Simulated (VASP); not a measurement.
# LaAg (Pm-3m) in VASP: settings compared

Aim: see how the results for LaAg move with the level of theory and the settings. Levels: PBEsol, revPBE. Tasks: single point.

All numbers are computed with VASP 6.6.1; they aren't measurements. Logs are shortened: lines on timing, memory, paths and dates and some standing lists are left out, and cuts for length are marked.

### 1 The cell of the first run

The structure is cubic, space group Pm-3m (No. 221). Conventional cell: a = 3.750 Å, b = 3.750 Å, c = 3.750 Å, α = 90.00°, β = 90.00°, γ = 90.00°. Within 4.3 Å of La (site symmetry m-3m) lie 8 Ag at 3.25 Å and 6 La at 3.75 Å. Ag (site symmetry m-3m) has 8 La at 3.25 Å and 6 Ag at 3.75 Å within 4.3 Å.

### 2 Single point, PBEsol

Contents of INCAR:

```
SYSTEM = LaAg
PREC = Accurate
ENCUT = 500
EDIFF = 1E-6
ISMEAR = 0
SIGMA = 0.05
LREAL = .False.
LASPH = .True.
NELM = 200
ALGO = Normal
ISIF = 2
LWAVE = .False.
LCHARG = .False.
GGA = PS
NBANDS = 18
GGA_COMPAT = .False.
LMAXMIX = 6
```

Contents of KPOINTS:

```
Automatic mesh
0
Gamma
  8 8 8
  0 0 0
```

Contents of POSCAR:

```
LaAg
1.0
    3.7503914322      0.0000000000      0.0000000000
    0.0000000000      3.7503914322      0.0000000000
    0.0000000000      0.0000000000      3.7503914322
La Ag
1 1
Direct
    0.0000000000      0.0000000000      0.0000000000
    0.5000000000      0.5000000000      0.5000000000
```

Potentials or basis: VASP PAW PBE potentials, release 64 (La, Ag).

Launch:

```
cat potpaw_PBE.64/La/POTCAR potpaw_PBE.64/Ag/POTCAR > POTCAR
mpirun -np 1 vasp_std > vasp.out
```

OUTCAR:

```text
SYSTEM = LaAg
   PREC = Accurate
   ENCUT = 500
   EDIFF = 1E-6
   ISMEAR = 0
   LREAL = .False.
   LASPH = .True.
   NELM = 200
   ISIF = 2
   GGA = PS

 ion  position               nearest neighbor table
   1  0.000  0.000  0.000-   2 3.25   2 3.25   2 3.25   2 3.25   2 3.25   2 3.25   2 3.25   2 3.25

   2  0.500  0.500  0.500-   1 3.25   1 3.25   1 3.25   1 3.25   1 3.25   1 3.25   1 3.25   1 3.25

  LATTYP: Found a simple cubic cell.
 ALAT       =     3.7503914322

  Lattice vectors:

 A1 = (   3.7503914322,   0.0000000000,   0.0000000000)
 A2 = (   0.0000000000,   3.7503914322,   0.0000000000)
 A3 = (   0.0000000000,   0.0000000000,   3.7503914322)

Analysis of symmetry for initial positions (statically):
=====================================================================
 Subroutine PRICEL returns:
 Original cell was already a primitive cell.

 Routine SETGRP: Setting up the symmetry group for a
 simple cubic supercell.

 Subroutine GETGRP returns: Found 48 space group operations
 (whereof 48 operations were pure point group operations)
 out of a pool of 48 trial point group operations.

The static configuration has the point symmetry O_h .

Analysis of symmetry for dynamics (positions and initial velocities):
=====================================================================
 Subroutine PRICEL returns:
 Original cell was already a primitive cell.

 Routine SETGRP: Setting up the symmetry group for a
 simple cubic supercell.

 Subroutine GETGRP returns: Found 48 space group operations
 (whereof 48 operations were pure point group operations)
 out of a pool of 48 trial point group operations.

The dynamic configuration has the point symmetry O_h .

 Subroutine INISYM returns: Found 48 space group operations
 (whereof 48 operations are pure point group operations),
 and found     1 'primitive' translations

----------------------------------------------------------------------------------------

                                     Primitive cell

  volume of cell :      52.7509

  direct lattice vectors                    reciprocal lattice vectors
     3.750391432  0.000000000  0.000000000     0.266638834  0.000000000  0.000000000
     0.000000000  3.750391432  0.000000000     0.000000000  0.266638834  0.000000000
     0.000000000  0.000000000  3.750391432     0.000000000  0.000000000  0.266638834

  length of vectors
     3.750391432  3.750391432  3.750391432     0.266638834  0.266638834  0.266638834

  position of ions in fractional coordinates (direct lattice)
     0.000000000  0.000000000  0.000000000
     0.500000000  0.500000000  0.500000000

  ion indices of the primitive-cell ions
   primitive index   ion index
                 1           1
                 2           2

----------------------------------------------------------------------------------------

 KPOINTS: Automatic mesh

Automatic generation of k-mesh.
 Grid dimensions read from file:
 generate k-points for:    8    8    8

 Generating k-lattice:

  Cartesian coordinates                     Fractional coordinates (reciprocal lattice)
     0.033329854  0.000000000  0.000000000     0.125000000  0.000000000  0.000000000
     0.000000000  0.033329854  0.000000000     0.000000000  0.125000000  0.000000000
     0.000000000  0.000000000  0.033329854     0.000000000  0.000000000  0.125000000

  Length of vectors
     0.033329854  0.033329854  0.033329854

  Shift w.r.t. Gamma in fractional coordinates (k-lattice)
     0.000000000  0.000000000  0.000000000

 Subroutine IBZKPT returns following result:
 ===========================================

 Found     35 irreducible k-points:

 Following reciprocal coordinates:
            Coordinates               Weight
  0.000000  0.000000  0.000000      1.000000
  0.125000  0.000000  0.000000      6.000000
  0.250000  0.000000  0.000000      6.000000
  0.375000  0.000000  0.000000      6.000000
  0.500000  0.000000  0.000000      3.000000
  0.125000  0.125000  0.000000     12.000000
[... 16 lines left out ...]
  0.375000  0.375000  0.125000     24.000000
  0.500000  0.375000  0.125000     24.000000
 [... further k-points ...]
   k-points           NKPTS =     35   k-points in BZ     NKDIM =     35   number of bands    NBANDS=     18
   number of dos      NEDOS =    301   number of ions     NIONS =      2
   total plane-waves  NPLWV =  21952
   dimension x,y,z NGX =    28 NGY =   28 NGZ =   28
   dimension x,y,z NGXF=    56 NGYF=   56 NGZF=   56
   ions per type =               1   1
   NGX,Y,Z   is equivalent  to a cutoff of  12.41, 12.41, 12.41 a.u.
   NGXF,Y,Z  is equivalent  to a cutoff of  24.82, 24.82, 24.82 a.u.
 SYSTEM =  LaAg
   PREC   = accura    normal or accurate (medium, high low for compatibility)
   ISTART =      0    job   : 0-new  1-cont  2-samecut
   ICHARG =      2    charge: 1-file 2-atom 10-const
   ISPIN  =      1    spin polarized calculation?
   LNONCOLLINEAR =      F non collinear calculations
   LSORBIT =      F    spin-orbit coupling
   LASPH  =      T    aspherical Exc in radial PAW
   ENCUT  =  500.0 eV  36.75 Ry    6.06 a.u.   6.84  6.84  6.84*2*pi/ulx,y,z
   NELM   =    200;   NELMIN=  2; NELMDL= -5     # of ELM steps
   EDIFF  = 0.1E-05   stopping-criterion for ELM
   LREAL  =      F    real-space projection
   EDIFFG = 0.1E-04   stopping-criterion for IOM
   NSW    =      0    number of steps for IOM
   IBRION =     -1    ionic relax: 0-MD 1-quasi-New 2-CG
   NFREE  =      0    steps in history (QN), initial steepest desc. (CG)
   ISIF   =      2    stress and relaxation
   ISYM   =      2    0-nonsym 1-usesym 2-fastsym
   POTIM  = 0.5000    time-step for ionic-motion
   TEBEG  =    0.0;   TEEND  =   0.0 temperature during run
   PSTRESS=    0.0 pullay stress
   NELECT =      22.0000    total number of electrons
   NUPDOWN=      -1.0000    fix difference up-down
   EMIN   =  10.00;   EMAX   =-10.00  energy-range for DOS
   EFERMI =   0.00;   METHOD = LEGACY
   ISMEAR =     0;   SIGMA  =   0.05  broadening in eV -4-tet -1-fermi 0-gaus
   EFERMI_NEDOS =   21; number of points for ismear=-14 and -15
   IALGO  =     38    algorithm
   IMIX   =      4    mixing-type and parameters
     AMIX     =   0.40;   BMIX     =  1.00
     AMIX_MAG =   1.60;   BMIX_MAG =  1.00
  volume/ion in A,a.u.               =      26.38       177.99
  Fermi-wavevector in a.u.,A,eV,Ry     =   1.223130  2.311380 20.354940  1.496046
  Thomas-Fermi vector in A             =   2.358252
   LORBIT       =      0    0 simple, 1 ext, 2 COOP (PROOUT), +10 PAW based schemes
   GGA     = PS    functional components
   LHFCALC =     F    Hartree Fock is set to
   AEXX    =    0.0000 exact exchange contribution
   IVDW    =     0    specifies the selected vdW correction
   LEPSILON=     F    determine dielectric tensor
   LRPA    =     F    only Hartree local field effects (RPA)
 non-spin polarized calculation
 Gauss-broadening in eV      SIGMA  =   0.05
  energy-cutoff  :      500.00
  volume of cell :       52.75
 maximum number of plane-waves:      1376
 NGX is ok and might be reduce to    28
   NGX = 13   NGY = 13   NGZ = 13

 number of electron      21.9999985 magnetization

 Free energy of the ion-electron system (eV)
  ---------------------------------------------------
  ext. energy  EPLUGINS =         0.00000000
  ---------------------------------------------------
  free energy    TOTEN  =        -9.11482352 eV

  energy without entropy =       -9.11350002  energy(sigma->0) =       -9.11416177

 E-fermi :   8.3963     XC(G=0): -10.6898

 val. band max:        8.3721712001   @ k =   0.2500   0.0000   0.0000
 cond. band min:       8.4270726960   @ k =   0.5000   0.3750   0.0000
 fundamental gap:      0.0549014958
 Fermi energy:         8.3962840818

 k-point     1 :       0.0000    0.0000    0.0000
  band No.  band energies     occupation
      1     -24.6453      2.00000
      2      -7.9816      2.00000
      3      -7.9816      2.00000
      4      -7.9816      2.00000
      5       2.9887      2.00000
      6       2.9887      2.00000
[... 10 lines left out ...]
     17      10.1038      0.00000
     18      10.1038      0.00000

 k-point     2 :       0.1250    0.0000    0.0000
  band No.  band energies     occupation
      1     -24.6353      2.00000
      2      -8.1152      2.00000
      3      -7.9727      2.00000
      4      -7.9727      2.00000
      5       3.0241      2.00000
      6       3.0940      2.00000
[... 10 lines left out ...]
     17      10.1261      0.00000
     18      10.1261      0.00000

 k-point     3 :       0.2500    0.0000    0.0000
  band No.  band energies     occupation
      1     -24.6109      2.00000
      2      -8.4199      2.00000
      3      -7.9513      2.00000
      4      -7.9513      2.00000
      5       3.1127      2.00000
      6       3.3463      2.00000
[... 10 lines left out ...]
     17      10.1822      0.00000
     18      10.1822      0.00000

 k-point     4 :       0.3750    0.0000    0.0000
  band No.  band energies     occupation
      1     -24.5863      2.00000
      2      -8.7033      2.00000
      3      -7.9298      2.00000
      4      -7.9298      2.00000
      5       3.2062      2.00000
      6       3.5906      2.00000
[... 10 lines left out ...]
     17      10.2359      0.00000
     18      10.2360      0.00000

 k-point     5 :       0.5000    0.0000    0.0000
  band No.  band energies     occupation
      1     -24.5760      2.00000
      2      -8.8153      2.00000
      3      -7.9208      2.00000
      4      -7.9208      2.00000
      5       3.2465      2.00000
      6       3.6545      2.00000
[... 10 lines left out ...]
     17      10.2567      0.00000
     18      10.2569      0.00000

 k-point     6 :       0.1250    0.1250    0.0000
  band No.  band energies     occupation
      1     -24.6254      2.00000
      2      -8.1183      2.00000
      3      -8.0892      2.00000
      4      -7.9633      2.00000
      5       3.0861      2.00000
      6       3.1611      2.00000
[... 10 lines left out ...]
     17      10.1455      0.00000
     18      10.1558      0.00000

 k-point     7 :       0.2500    0.1250    0.0000
  band No.  band energies     occupation
      1     -24.6013      2.00000
      2      -8.4042      2.00000
      3      -8.0748      2.00000
      4      -7.9403      2.00000
      5       3.1670      2.00000
      6       3.3886      2.00000
[... 10 lines left out ...]
     17      10.2004      0.00000
     18      10.2056      0.00000

 k-point     8 :       0.3750    0.1250    0.0000
  band No.  band energies     occupation
      1     -24.5770      2.00000
      2      -8.6823      2.00000
      3      -8.0478      2.00000
      4      -7.9171      2.00000
      5       3.2394      2.00000
      6       3.5379      2.00000
[... 10 lines left out ...]
     17      10.2552      0.00000
     18      10.2616      0.00000
[... 229 lines left out ...]
     17      10.2587      0.00000
     18      10.2979      0.00000

 k-point    20 :       0.2500    0.2500    0.1250
  band No.  band energies     occupation
      1     -24.5684      2.00000
      2      -8.3712      2.00000
      3      -8.3246      2.00000
      4      -8.0336      2.00000
      5       3.3168      2.00000
      6       3.4496      2.00000
[... 10 lines left out ...]
     17      10.2664      0.00000
     18      10.3826      0.00000

 k-point    21 :       0.3750    0.2500    0.1250
  band No.  band energies     occupation
      1     -24.5449      2.00000
      2      -8.6145      2.00000
      3      -8.3070      2.00000
      4      -8.0041      2.00000
      5       3.3201      2.00000
      6       3.3593      2.00000
[... 10 lines left out ...]
     17      10.2994      0.00000
     18      10.3980      0.00000

 k-point    22 :       0.5000    0.2500    0.1250
  band No.  band energies     occupation
      1     -24.5351      2.00000
      2      -8.7192      2.00000
      3      -8.2911      2.00000
      4      -7.9917      2.00000
      5       3.3090      2.00000
      6       3.3286      2.00000
[... 10 lines left out ...]
     17      10.3433      0.00000
     18      10.4005      0.00000

 k-point    23 :       0.3750    0.3750    0.1250
  band No.  band energies     occupation
      1     -24.5220      2.00000
      2      -8.5749      2.00000
      3      -8.5533      2.00000
      4      -7.9728      2.00000
      5       3.2570      2.00000
      6       3.2771      2.00000
[... 10 lines left out ...]
     17      10.3592      0.00000
     18      10.4401      0.00000

 k-point    24 :       0.5000    0.3750    0.1250
  band No.  band energies     occupation
      1     -24.5125      2.00000
      2      -8.6662      2.00000
      3      -8.5433      2.00000
      4      -7.9596      2.00000
      5       3.2248      2.00000
      6       3.2360      2.00000
[... 10 lines left out ...]
     17      10.3979      0.00000
     18      10.5026      0.00000

 [... further k-points ...]

------------------------ aborting loop because EDIFF is reached ----------------------------------------

  FORCE on cell =-STRESS in cart. coord.  units (eV):
  Direction    XX          YY          ZZ          XY          YZ          ZX
  --------------------------------------------------------------------------------------
  -------------------------------------------------------------------------------------
  Total       -0.0362594     -0.0362594     -0.0362594      0.0000000      0.0000000      0.0000000
  in kB       -1.1012896     -1.1012896     -1.1012896      0.0000000      0.0000000      0.0000000
  external PRESSURE =      -1.1012896 kB  Pullay stress =       0.0000000 kB

 VOLUME and BASIS-vectors are now :
 -----------------------------------------------------------------------------
  energy-cutoff  :      500.00
  volume of cell :       52.75
      direct lattice vectors                 reciprocal lattice vectors
     3.750391432  0.000000000  0.000000000     0.266638834  0.000000000  0.000000000
     0.000000000  3.750391432  0.000000000     0.000000000  0.266638834  0.000000000
     0.000000000  0.000000000  3.750391432     0.000000000  0.000000000  0.266638834

 POSITION                                       TOTAL-FORCE (eV/Angst)
 -----------------------------------------------------------------------------------
      0.00000      0.00000      0.00000         0.000000      0.000000      0.000000
      1.87520      1.87520      1.87520         0.000000      0.000000      0.000000
 -----------------------------------------------------------------------------------
    total drift:                                0.000000      0.000000      0.000000

  FREE ENERGIE OF THE ION-ELECTRON SYSTEM (eV)
  ---------------------------------------------------
  free  energy   TOTEN  =        -9.1148235155 eV

  energy  without entropy=       -9.1135000218  energy(sigma->0) =       -9.11416177
```

It took 38 s on 1 thread of Intel Xeon 8259CL, shared host; peak memory 0.19 GiB.

What came out:

```yaml
Free_energy: -9.1148 eV
Pressure: -0.1 GPa
Band_gap_on_the_k_mesh: zero (bands 11 and 12 overlap by 2.66 eV)
```

Caveat: the PAW data sets were made with another functional, which shifts forces and pressure a little; spin-orbit coupling is left out, which moves the levels of the heavy elements.

### 3 Single point, revPBE

Contents of INCAR:

```
PREC = Accurate
ENCUT = 500
EDIFF = 1E-6
ISMEAR = 1
SIGMA = 0.05
LREAL = F
LASPH = T
NELM = 200
ALGO = Normal
ISIF = 2
LWAVE = F
LCHARG = F
GGA = RE
NBANDS = 18
GGA_COMPAT = F
LMAXMIX = 6
```

Contents of KPOINTS:

```
Automatic mesh
0
Gamma
  8 8 8
```

POSCAR is that of step 2.

Potentials or basis: VASP PAW PBE potentials, release 64 (La, Ag).

Launch:

```
cat potpaw_PBE.64/La/POTCAR potpaw_PBE.64/Ag/POTCAR > POTCAR
mpirun -np 1 vasp_std > vasp.out
```

OUTCAR:

```text
PREC = Accurate
   ENCUT = 500
   EDIFF = 1E-6
   ISMEAR = 1
   LREAL = F
   LASPH = T
   NELM = 200
   ISIF = 2
   GGA = RE

 ion  position               nearest neighbor table
   1  0.000  0.000  0.000-   2 3.25   2 3.25   2 3.25   2 3.25   2 3.25   2 3.25   2 3.25   2 3.25

   2  0.500  0.500  0.500-   1 3.25   1 3.25   1 3.25   1 3.25   1 3.25   1 3.25   1 3.25   1 3.25

  LATTYP: Found a simple cubic cell.
 ALAT       =     3.7503914322

  Lattice vectors:

[... 191 lines left out ...]
      4      -7.8776      2.00000
      5       3.2101      2.00000
      6       3.2101      2.00000
[... 481 lines left out ...]
      5       3.4498      2.00000
      6       3.4600      2.00000
[... 10 lines left out ...]
     17      10.5916      0.00000
     18      10.7014      0.00000

 [... further k-points ...]
[... 5 lines left out ...]
  --------------------------------------------------------------------------------------
  -------------------------------------------------------------------------------------
  Total        1.6687044      1.6687044      1.6687044      0.0000000     -0.0000000     -0.0000000
  in kB       50.6827548     50.6827548     50.6827548      0.0000000     -0.0000000     -0.0000000
  external PRESSURE =      50.6827548 kB  Pullay stress =       0.0000000 kB

 VOLUME and BASIS-vectors are now :
 -----------------------------------------------------------------------------
  energy-cutoff  :      500.00
  volume of cell :       52.75
      direct lattice vectors                 reciprocal lattice vectors
     3.750391432  0.000000000  0.000000000     0.266638834  0.000000000  0.000000000
     0.000000000  3.750391432  0.000000000     0.000000000  0.266638834  0.000000000
     0.000000000  0.000000000  3.750391432     0.000000000  0.000000000  0.266638834

 POSITION                                       TOTAL-FORCE (eV/Angst)
 -----------------------------------------------------------------------------------
      0.00000      0.00000      0.00000         0.000000      0.000000      0.000000
      1.87520      1.87520      1.87520         0.000000      0.000000      0.000000
 -----------------------------------------------------------------------------------
    total drift:                                0.000000      0.000000      0.000000

  FREE ENERGIE OF THE ION-ELECTRON SYSTEM (eV)
  ---------------------------------------------------
  free  energy   TOTEN  =        -7.3886815133 eV

  energy  without entropy=       -7.3893737974  energy(sigma->0) =       -7.38891227
```

It took 36 s on 1 thread of Intel Xeon 8259CL, shared host; peak memory 0.19 GiB.

What came out:

```yaml
Free_energy: -7.3887 eV
Pressure: 5.1 GPa
Band_gap_on_the_k_mesh: zero (bands 11 and 12 overlap by 2.67 eV)
```

Levels at points of the mesh, in eV from the Fermi level:
```tsv
k point	band 9	band 10	band 11	band 12	band 13	band 14
(0.00, 0.00, 0.00)	-4.82	-4.82	0.10	0.10	1.59	1.59
(0.50, 0.00, 0.00)	-4.76	-2.29	-1.80	-0.21	1.30	1.30
(0.50, 0.50, 0.00)	-4.43	-2.72	0.83	0.83	0.84	1.58
(0.50, 0.50, 0.50)	-4.41	-1.84	-1.84	-1.84	0.09	1.65
```

Caveat: the cell stands under pressure; the PAW data sets were made with another functional, which shifts forces and pressure a little; spin-orbit coupling is left out, which moves the levels of the heavy elements.
